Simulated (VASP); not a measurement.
## How biaxial strain in the (111) plane changes GaP (F-43m)

Strain engineering needs slopes: what does biaxial strain in the (111) plane do to the lattice and the band edges of GaP?

Program: VASP 6.6.1. Level of theory: LDA; plane waves and PAW (Ga_d, P), in the first sound run; inputs show where later runs differ. Results are calculated unless marked as measured.

## 1. Starting point

The structure is cubic, space group F-43m (No. 216). Conventional cell: a = 5.451 Å, b = 5.451 Å, c = 5.451 Å, α = 90.00°, β = 90.00°, γ = 90.00°. Nearest to Ga lie 4 P at 2.36 Å. Nearest to P lie 4 Ga at 2.36 Å. Farther neighbours are not listed.

Structure file:

```xyz
2
Lattice="0.0000 2.7255 2.7255 2.7255 0.0000 2.7255 2.7255 2.7255 0.0000" Properties=species:S:1:pos:R:3 pbc="T T T"
Ga    0.0000    0.0000    0.0000
P     1.3627    1.3627    1.3627
```

## 2. Relax the crystal, LDA

The series starts from the cell that this level prefers, so that zero strain is near zero stress.

This step took 2 runs in a row; the last is shown.

Level: LDA; plane waves and PAW (Ga_d, P).

INCAR reads:

```
SYSTEM = GaP
PREC = Accurate
ENCUT = 450
EDIFF = 1E-07
NELM = 120
ISMEAR = 0
SIGMA = 0.02
LREAL = .FALSE.
ALGO = Normal
GGA = CA
NBANDS = 15
LORBIT = 11
LWAVE = .FALSE.
LCHARG = .FALSE.
KPAR = 16
IBRION = 2
NSW = 40
ISIF = 3
EDIFFG = -0.005
POTIM = 0.4
```

POSCAR reads:

```
GaP
1.0
    0.0000000000      2.6961436778      2.6961436778
    2.6961436778      0.0000000000      2.6961436778
    2.6961436778      2.6961436778      0.0000000000
Ga P
1 1
Direct
    0.0000000000      0.0000000000      0.0000000000
    0.2500000000      0.2500000000      0.2500000000
```

KPOINTS reads:

```
Automatic mesh
0
Gamma
10 10 10
0 0 0
```

Potentials, in the order of the species: Ga_d and P (LDA family, release 64).

Command:

```console
$ mpirun -np 16 vasp_std
```

Log:

```text
[banner, memory and clock lines left out]
running   16 mpi-ranks, on    1 nodes
[...]
|                                                                             |
|           W    W    AA    RRRRR   N    N  II  N    N   GGGG   !!!           |
|           W    W   A  A   R    R  NN   N  II  NN   N  G    G  !!!           |
|           W    W  A    A  R    R  N N  N  II  N N  N  G       !!!           |
|           W WW W  AAAAAA  RRRRR   N  N N  II  N  N N  G  GGG   !            |
|           WW  WW  A    A  R   R   N   NN  II  N   NN  G    G                |
|           W    W  A    A  R    R  N    N  II  N    N   GGGG   !!!           |
|                                                                             |
|     For optimal performance we recommend to set                             |
|       NCORE = 2 up to number-of-cores-per-socket                            |
|     NCORE specifies how many cores store one orbital (NPAR=cpu/NCORE).      |
|     This setting can greatly improve the performance of VASP for DFT.       |
[...]
|     Unfortunately you need to use the default for GW and RPA                |
|     calculations (for HF NCORE is supported but not extensively tested      |
|     yet).                                                                   |
|                                                                             |

 LDA part: xc-table for (Slater(with rela. corr.)+CA(PZ))
 , standard interpolation
 POSCAR, INCAR and KPOINTS ok, starting setup
[...]
entering main loop
       N       E                     dE             d eps       ncg     rms          rms(c)
DAV:   1     0.786215732760E+02    0.78622E+02   -0.84974E+03  1418   0.160E+03
DAV:   2    -0.460074856391E+01   -0.83222E+02   -0.79840E+02  1592   0.311E+02
DAV:   3    -0.106835579561E+02   -0.60828E+01   -0.60583E+01  1809   0.682E+01
DAV:   4    -0.107835863169E+02   -0.10003E+00   -0.10000E+00  1678   0.948E+00
[...]
DAV:  11    -0.104526447173E+02   -0.60948E-05   -0.89449E-06  1772   0.444E-02    0.752E-03
DAV:  12    -0.104526445111E+02    0.20614E-06   -0.51933E-07  1747   0.794E-03    0.506E-03
DAV:  13    -0.104526444864E+02    0.24771E-07   -0.21150E-07  1633   0.470E-03
   1 F= -.10452644E+02 E0= -.10452644E+02  d E =-.104526E+02
[...]
reached required accuracy - stopping structural energy minimisation
```

Run time: 3.4 s. Hardware: 16 MPI ranks of Intel Xeon 6975P-C (Granite Rapids), shared host; peak memory 2.5 GiB; 31 s of CPU time.

Lines that name or quote the potential files are left out of all logs, and their timing lines are given in words.

OUTCAR, selected parts (step 2):

```text
  Total       -0.0013632     -0.0013632     -0.0013632     -0.0000000      0.0000000      0.0000000
  in kB       -0.0557201     -0.0557201     -0.0557201     -0.0000000      0.0000000      0.0000000
  external PRESSURE =      -0.0557201 kB  Pullay stress =       0.0000000 kB

 POSITION                                       TOTAL-FORCE (eV/Angst)
 -----------------------------------------------------------------------------------
      0.00000      0.00000      0.00000        -0.000000     -0.000000     -0.000000
      1.34807      1.34807      1.34807         0.000000      0.000000      0.000000
 -----------------------------------------------------------------------------------
    total drift:                                0.000000      0.000000      0.000000

  FREE ENERGIE OF THE ION-ELECTRON SYSTEM (eV)
  ---------------------------------------------------
  free  energy   TOTEN  =       -10.4526444864 eV

  energy  without entropy=      -10.4526444864  energy(sigma->0) =      -10.45264449

 reached required accuracy - stopping structural energy minimisation

[... 3 further parts left out ...]
[key lines of the parts left out:]
E-fermi :   4.9467
```

Numbers from this step:

- energy(sigma→0) of the program: -10.4526 eV
- stress, compression positive: -0.01 along [111], -0.01 across it (mean), GPa
- volume: 39.198 Å³
- ionic steps: 1

## 3. Strain along the normal, LDA

One member in full: the plane is strained by -2 %, and the strain along the normal is moved by secant steps until the normal stress is under 0.012 GPa or five steps are spent; the atoms relax at each step.

This step took 3 runs, each at a new trial strain with the atoms of the one before; the last is shown.

Level: LDA; plane waves and PAW (Ga_d, P); cell typed or built by script.

Changes to INCAR since step 2:

```diff
@@ -14,7 +14,7 @@
 LCHARG = .FALSE.
-KPAR = 16
-IBRION = 2
-NSW = 40
-ISIF = 3
-EDIFFG = -0.005
-POTIM = 0.4
+KPAR = 4
+IBRION = 1
+NSW = 25
+ISIF = 2
+EDIFFG = -0.004
+POTIM = 0.3
```

POSCAR reads:

```
GaP
1.0
    0.0530231620      2.6952439670      2.6952439670
    2.6952439670      0.0530231620      2.6952439670
    2.6952439670      2.6952439670      0.0530231620
Ga P
1 1
Direct
    0.0014781047      0.0014781047      0.0014781047
    0.2485218953      0.2485218953      0.2485218953
```

KPOINTS is that of step 2.

Command:

```console
$ mpirun -np 4 vasp_std
```

Log:

```text
[banner, memory and clock lines left out]
running    4 mpi-ranks, on    1 nodes
[...]
LDA part: xc-table for (Slater(with rela. corr.)+CA(PZ))
 , standard interpolation
 POSCAR, INCAR and KPOINTS ok, starting setup
[...]
entering main loop
       N       E                     dE             d eps       ncg     rms          rms(c)
DAV:   1     0.741475072320E+02    0.74148E+02   -0.85576E+03  3560   0.163E+03
DAV:   2    -0.527716364121E+01   -0.79425E+02   -0.75723E+02  3963   0.293E+02
DAV:   3    -0.106926641115E+02   -0.54155E+01   -0.53975E+01  4390   0.645E+01
DAV:   4    -0.107789736021E+02   -0.86309E-01   -0.86285E-01  4277   0.884E+00
[...]
DAV:  11    -0.104308058702E+02   -0.59051E-05   -0.10295E-05  4637   0.453E-02    0.852E-03
DAV:  12    -0.104308056031E+02    0.26711E-06   -0.75422E-07  4507   0.978E-03    0.465E-03
DAV:  13    -0.104308056090E+02   -0.59299E-08   -0.12260E-07  3184   0.323E-03
   1 F= -.10430806E+02 E0= -.10430806E+02  d E =-.104308E+02
 BRION: g(F)=  0.918E-09 g(S)=  0.000E+00
 reached required accuracy - stopping structural energy minimisation
```

Elapsed: 12 s, on 4 MPI ranks; peak memory 0.66 GiB; 33 s of CPU time.

Parts of OUTCAR (step 3):

```text
  Total        0.7052155      0.7052155      0.7052155     -0.3512735     -0.3512735     -0.3512735
  in kB       29.7313812     29.7313812     29.7313812    -14.8094417    -14.8094417    -14.8094417
  external PRESSURE =      29.7313812 kB  Pullay stress =       0.0000000 kB

 POSITION                                       TOTAL-FORCE (eV/Angst)
 -----------------------------------------------------------------------------------
      0.00805      0.00805      0.00805         0.000073      0.000073      0.000073
      1.35283      1.35283      1.35283        -0.000073     -0.000073     -0.000073
 -----------------------------------------------------------------------------------
    total drift:                               -0.000071     -0.000071     -0.000072

  FREE ENERGIE OF THE ION-ELECTRON SYSTEM (eV)
  ---------------------------------------------------
  free  energy   TOTEN  =       -10.4308056090 eV

  energy  without entropy=      -10.4308056090  energy(sigma->0) =      -10.43080561

[... 1 part as in an earlier step ...]

[... 3 further parts left out ...]
[key lines of the parts left out:]
E-fermi :   5.3670
```

Numbers from this step:

```
energy(sigma→0) of the program : -10.4308 eV
stress, compression positive   : 0.01 along [111], 4.45 across it (mean), GPa
ionic steps                    : 1
```

## 4. Band edges, HSE06

Short lines in KPOINTS_OPT sample the zone centre along and across the normal of the plane, for masses, and the other valleys.

This step took 2 runs, the first refused by the program; the last is shown.

Level: HSE06; plane waves and PAW (Ga_d, P); cell typed or built by script.

INCAR reads:

```
SYSTEM = GaP
PREC = Accurate
ENCUT = 457
EDIFF = 1E-06
NELM = 100
ISMEAR = 0
SIGMA = 0.02
LREAL = .FALSE.
ALGO = Normal
LHFCALC = .TRUE.
AEXX = 0.25
GGA = PE
HFSCREEN = 0.2
LASPH = .TRUE.
NBANDS = 14
PRECFOCK = Fast
LWAVE = .FALSE.
LCHARG = .FALSE.
KPAR = 4
```

POSCAR is that of step 3.

KPOINTS reads:

```
Automatic mesh
0
Gamma
5 5 5
0 0 0
```

KPOINTS_OPT reads:

```
Line mode
6
Line-mode
Reciprocal
  0.00000000   0.00000000   0.00000000
  0.02500971   0.02500971   0.02500971

  0.00000000   0.00000000   0.00000000
 -0.01486772   0.01486772   0.00000000

  0.31000000   0.31000000   0.00000000
  0.50000000   0.50000000   0.00000000

  0.00000000   0.31000000   0.31000000
  0.00000000   0.50000000   0.50000000

  0.45000000   0.45000000   0.45000000
  0.50000000   0.50000000   0.50000000

  0.45000000   0.00000000   0.00000000
  0.50000000   0.00000000   0.00000000

  0.42500000   0.42500000   0.00000000
  0.42542194   0.44644807   0.02144807

  0.50000000   0.50000000   0.50000000
  0.48513228   0.51486772   0.50000000
```

Command:

```console
$ mpirun -np 4 vasp_std
```

Log:

```text
[banner, memory and clock lines left out]
running    4 mpi-ranks, on    1 nodes
[...]
|                                                                             |
|               ----> ADVICE to this user running VASP <----                  |
|                                                                             |
|     You enforced a specific xc type in the INCAR file but a different       |
|     [... a line on the potential file left out ...]
|     I HOPE YOU KNOW WHAT YOU ARE DOING!                                     |
|                                                                             |

 LDA part: xc-table for (Slater+PW92), standard interpolation
 found WAVECAR, reading the header
 POSCAR, INCAR and KPOINTS ok, starting setup
[...]
reading WAVECAR
 the WAVECAR file was read successfully
 initial charge from wavefunction
 entering main loop
       N       E                     dE             d eps       ncg     rms          rms(c)
DAV:   1    -0.107598641771E+02   -0.10760E+02   -0.12617E+00   802   0.236E+01    0.328E+00
DAV:   2    -0.107495924519E+02    0.10272E-01   -0.72432E-02   784   0.487E+00    0.227E+00
DAV:   3    -0.107451835627E+02    0.44089E-02   -0.10091E-02   718   0.197E+00    0.133E+00
DAV:   4    -0.107444139125E+02    0.76965E-03   -0.19538E-03   690   0.525E-01    0.746E-01
[...]
DAV:   8    -0.107441792742E+02    0.67221E-05   -0.26729E-06   676   0.133E-02    0.737E-02
DAV:   9    -0.107441770563E+02    0.22179E-05   -0.91329E-07   488   0.720E-03    0.403E-02
DAV:  10    -0.107441763050E+02    0.75132E-06   -0.42579E-07   434   0.533E-03
   1 F= -.10744176E+02 E0= -.10744176E+02  d E =-.135493E-14
 Start KPOINTS_OPT (optional k-point list driver)
k-point batch [1-19\48]
       N       E                     dE             ncg
DAV:   1    -0.185711035662E+03   -0.43859E+04      540
DAV:   2    -0.208281513367E+04   -0.18971E+04      550
DAV:   3    -0.224605450943E+04   -0.16324E+03      658
DAV:   4    -0.225261385694E+04   -0.65593E+01      664
DAV:   5    -0.225271122730E+04   -0.97370E-01      740
DAV:   6    -0.225271435820E+04   -0.31309E-02      796
DAV:   7    -0.225271442376E+04   -0.65556E-04      676
DAV:   8    -0.225271442477E+04   -0.10133E-05      532
DAV:   9    -0.225271442485E+04   -0.78609E-07      518
[...]
k-point batch [39-48\48]
       N       E                     dE             ncg
DAV:   1     0.467962684325E+04   -0.61982E+04      280
DAV:   2     0.369275939277E+04   -0.98687E+03      304
DAV:   3     0.362072662611E+04   -0.72033E+02      322
DAV:   4     0.361907611388E+04   -0.16505E+01      388
DAV:   5     0.361904576340E+04   -0.30350E-01      410
DAV:   6     0.361904459053E+04   -0.11729E-02      464
DAV:   7     0.361904457385E+04   -0.16684E-04      400
DAV:   8     0.361904457372E+04   -0.12942E-06      302
```

The job ended after 3.8 min (4 MPI ranks; peak memory 1.1 GiB; 11 min of CPU time).

OUTCAR, selected parts (step 4):

```text
  LATTYP: Found a trigonal (rhomboedric) cell.
 ALAT       =     3.8120193519
 COS(alpha) =     0.5195723189

 Subroutine GETGRP returns: Found  6 space group operations
 (whereof  6 operations were pure point group operations)

The static configuration has the point symmetry C_3v.

 Found     19 irreducible k-points:

   k-points           NKPTS =     19   k-points in BZ     NKDIM =    125   number of bands    NBANDS=     14

   dimension x,y,z NGX =    28 NGY =   28 NGZ =   28
   dimension x,y,z NGXF=    56 NGYF=   56 NGZF=   56

   ENCUT  =  457.0 eV  33.59 Ry    5.80 a.u.   6.64  6.64  6.64*2*pi/ulx,y,z

   NELECT =      18.0000    total number of electrons

  exchange ACFDT corr.  =         0.00000000  see jH, gK, PRB 81, 115126

 E-fermi :   5.1492

 k-point     1 :       0.0000    0.0000    0.0000
  band No.  band energies     occupation
    ...
      5     -12.1878      2.00000
      6      -9.3441      2.00000
      7       4.7570      2.00000
      8       5.0480      2.00000
      9       5.0480      2.00000
     10       8.2414      0.00000
     11       9.5743      0.00000
     12       9.8547      0.00000
     13       9.8547      0.00000
     14      15.1683      0.00000

 k-point     2 :       0.2000    0.0000    0.0000
  band No.  band energies     occupation
    ...
      5     -12.1869      2.00000
      6      -8.7480      2.00000
      7       1.7354      2.00000
      8       4.2308      2.00000
      9       4.4466      2.00000
     10       8.3459      0.00000
     11      10.3422      0.00000
     12      10.6262      0.00000
     13      11.9404      0.00000
     14      14.7786      0.00000

  energy-cutoff  :      457.00
  volume of cell :       38.00
      direct lattice vectors                 reciprocal lattice vectors
     0.053023162  2.695243967  2.695243967    -0.191078016  0.187391489  0.187391489
     2.695243967  0.053023162  2.695243967     0.187391489 -0.191078016  0.187391489
     2.695243967  2.695243967  0.053023162     0.187391489  0.187391489 -0.191078016

 POSITION                                       TOTAL-FORCE (eV/Angst)
 -----------------------------------------------------------------------------------
      0.00805      0.00805      0.00805         0.003900      0.003900      0.003900
      1.35283      1.35283      1.35283        -0.003900     -0.003900     -0.003900
 -----------------------------------------------------------------------------------
    total drift:                               -0.000040     -0.000047     -0.000053

  FREE ENERGIE OF THE ION-ELECTRON SYSTEM (eV)
  ---------------------------------------------------
  free  energy   TOTEN  =       -10.7441763050 eV

  energy  without entropy=      -10.7441763050  energy(sigma->0) =      -10.74417630

[... 7 further parts left out ...]
```

Read from the output:

| Quantity | Value |
| --- | --- |
| energy(sigma→0) of the program | -10.7442 eV |

(Continued in part 2 of 2.)

[Lines on the potential files, build, host, timing and source positions are cut from VASP's logs without a mark.]

[Logs are printed without paths, hosts, clocks, repeated set-up lines and the standing remarks that a program may print on its own settings, such as how far it seeks lower states.]

[Hosts, paths, dates, database ids (printed as entryN), source tags and the programs' standing remarks are cut or masked in the printed files.]

[In band tables of VASP the shares of atoms and orbitals are scaled to a sum of 1 inside the atoms' spheres.]
